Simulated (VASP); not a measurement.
All values below come from PBE GGA, VASP's PBE PAW potentials (set 64) (plane waves; VASP).

The input files of a VASP run:

**POSCAR**
```
Sc3InN
8.928920
  0.5000000000   0.0000000000   0.0000000000
  0.0000000000   0.5000000000   0.0000000000
  0.0000000000   0.0000000000   0.5000000000
Sc In N
3 1 1
Direct
  0.5000000000   0.5000000000   0.0000000000
  0.0000000000   0.5000000000   0.5000000000
  0.5000000000   0.0000000000   0.5000000000
  0.0000000000   0.0000000000   0.0000000000
  0.5000000000   0.5000000000   0.5000000000
```

INCAR:
```
LMAXMIX=4   # l cut-off of mixed one-centre charges
LASPH=T   # aspherical one-centre terms
ALGO=Normal
ENCUT=520
PREC=Accurate
SYSTEM=Sc3InN
GGA=PE   # PBE
SIGMA=0.1
LREAL=F
NELM=100
ISIF=2   # forces and stress, cell fixed
LWAVE=F
LCHARG=F
EDIFF=1E-6   # SCF stop (eV)
ISMEAR=1
```

**KPOINTS**
```
Automatic mesh
0
Gamma
6 6 6
0 0 0
```

POTCAR, in this order: Sc_sv In_d N (PBE.64 set). Program: vasp_std.

The resulting files:

### OSZICAR
```
       N       E                     dE             d eps       ncg     rms          rms(c)
DAV:   1     0.948495410705E+03    0.94850E+03   -0.23285E+04  1200   0.201E+03
DAV:   2     0.757786607623E+02   -0.87272E+03   -0.86478E+03  1600   0.788E+02
DAV:   3    -0.347572200745E+02   -0.11054E+03   -0.10888E+03  2018   0.334E+02
DAV:   4    -0.422303658199E+02   -0.74731E+01   -0.73850E+01  1920   0.734E+01
DAV:   5    -0.424849434464E+02   -0.25458E+00   -0.25130E+00  1940   0.152E+01    0.182E+01
DAV:   6    -0.356174316554E+02    0.68675E+01   -0.43775E+01  1754   0.407E+01    0.731E+00
DAV:   7    -0.353395681561E+02    0.27786E+00   -0.25535E+00  1752   0.120E+01    0.384E+00
DAV:   8    -0.352591539595E+02    0.80414E-01   -0.46434E-01  1676   0.562E+00    0.863E-01
DAV:   9    -0.352500996303E+02    0.90543E-02   -0.66175E-02  1976   0.186E+00    0.495E-01
DAV:  10    -0.352491891199E+02    0.91051E-03   -0.74817E-03  1736   0.677E-01    0.160E-01
DAV:  11    -0.352492959673E+02   -0.10685E-03   -0.20490E-03  1896   0.292E-01    0.760E-02
DAV:  12    -0.352492495728E+02    0.46395E-04   -0.31892E-04  1876   0.117E-01    0.306E-02
DAV:  13    -0.352492482328E+02    0.13399E-05   -0.24492E-05  1660   0.433E-02    0.746E-03
DAV:  14    -0.352492482216E+02    0.11272E-07   -0.22185E-05  1628   0.226E-02    0.691E-03
DAV:  15    -0.352492472372E+02    0.98441E-06   -0.52491E-06  1442   0.129E-02
   1 F= -.35249247E+02 E0= -.35248800E+02  d E =-.134030E-02
```

### OUTCAR
```
------------------------ aborting loop because EDIFF is reached ----------------------------------------
  FORCE on cell =-STRESS in cart. coord.  units (eV):
  Direction    XX          YY          ZZ          XY          YZ          ZX
  --------------------------------------------------------------------------------------
  Total        0.3830305      0.3830305      0.3830305      0.0000000     -0.0000000     -0.0000000
  in kB        6.8966325      6.8966325      6.8966325      0.0000000     -0.0000000     -0.0000000
  external PRESSURE =       6.8966325 kB  Pullay stress =       0.0000000 kB
  volume of cell :       88.98
      direct lattice vectors                 reciprocal lattice vectors
     4.464460000  0.000000000  0.000000000     0.223991255  0.000000000  0.000000000
     0.000000000  4.464460000  0.000000000     0.000000000  0.223991255  0.000000000
     0.000000000  0.000000000  4.464460000     0.000000000  0.000000000  0.223991255
  FREE ENERGIE OF THE ION-ELECTRON SYSTEM (eV)
  ---------------------------------------------------
  free  energy   TOTEN  =       -35.2492472372 eV

  energy  without entropy=      -35.2479069408  energy(sigma->0) =      -35.24880047
```
(Selected blocks of OUTCAR.)

The structure comes from a computed database's Sc3InN entry (Pm-3m); how it stands against other phases isn't given here. The cell was not relaxed at this level. The electron count is odd and the run is not spin-polarised, which forces a metal.
